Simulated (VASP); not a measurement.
A convergence study with VASP on Er (hcp): a few settings are varied, all else stays as given below, so the limit is that of these other settings. The cell's lengths are 1 % over those of the tabulated start and one atom is moved, so it is off equilibrium.

```xyz
2
Lattice="1.7978 -3.1139 0.0000 1.7978 3.1139 0.0000 0.0000 0.0000 5.6459" Properties=species:S:1:pos:R:3 pbc="T T T"
Er     1.7978     1.0380     1.4115
Er     1.8584    -1.0380     4.2344
```

Method: PBE GGA, VASP's PBE PAW potentials (set 64) (plane waves; VASP). The last row used: LREAL = Auto, 600 eV cut-off, 10×10×5 Γ-centred mesh, first-order Methfessel-Paxton smearing of 0.10 eV, potentials Er_3.

The 4f electrons are frozen in the core of the lanthanide potential, so the 4f levels and their magnetism are missing.

```tsv
setting	E (eV/atom)	pressure (GPa)	plane waves
ENCUT = 300, LREAL = .FALSE., PREC = Normal	-4.4884	-1.05	758
ENCUT = 400, LREAL = .FALSE., PREC = Normal	-4.4891	-1.03	1170
ENCUT = 500, LREAL = .FALSE., PREC = Normal	-4.4893	-1.02	1641
ENCUT = 600, LREAL = .FALSE., PREC = Normal	-4.4893	-1.01	2125
ENCUT = 500, LREAL = .FALSE., PREC = Accurate	-4.4893	-1.02	1641
ENCUT = 600, LREAL = .FALSE., PREC = Accurate	-4.4893	-1.01	2125
ENCUT = 300, LREAL = Auto, PREC = Normal	-4.4884	-1.06	758
ENCUT = 400, LREAL = Auto, PREC = Normal	-4.4891	-1.03	1170
ENCUT = 500, LREAL = Auto, PREC = Normal	-4.4894	-1.02	1641
ENCUT = 600, LREAL = Auto, PREC = Normal	-4.4897	-1.02	2125
ENCUT = 300, LREAL = Auto, PREC = Accurate	-4.4886	-1.05	758
ENCUT = 400, LREAL = Auto, PREC = Accurate	-4.4892	-1.03	1170
ENCUT = 500, LREAL = Auto, PREC = Accurate	-4.4894	-1.02	1641
ENCUT = 600, LREAL = Auto, PREC = Accurate	-4.4896	-1.02	2125
```

Left out are rungs that failed or repeat a setting and relaxations that didn't move; long series are thinned to 24 rows.

The crystal is the metal Er in the hcp structure. The cell was not relaxed at this level, it is distorted from the ideal structure.
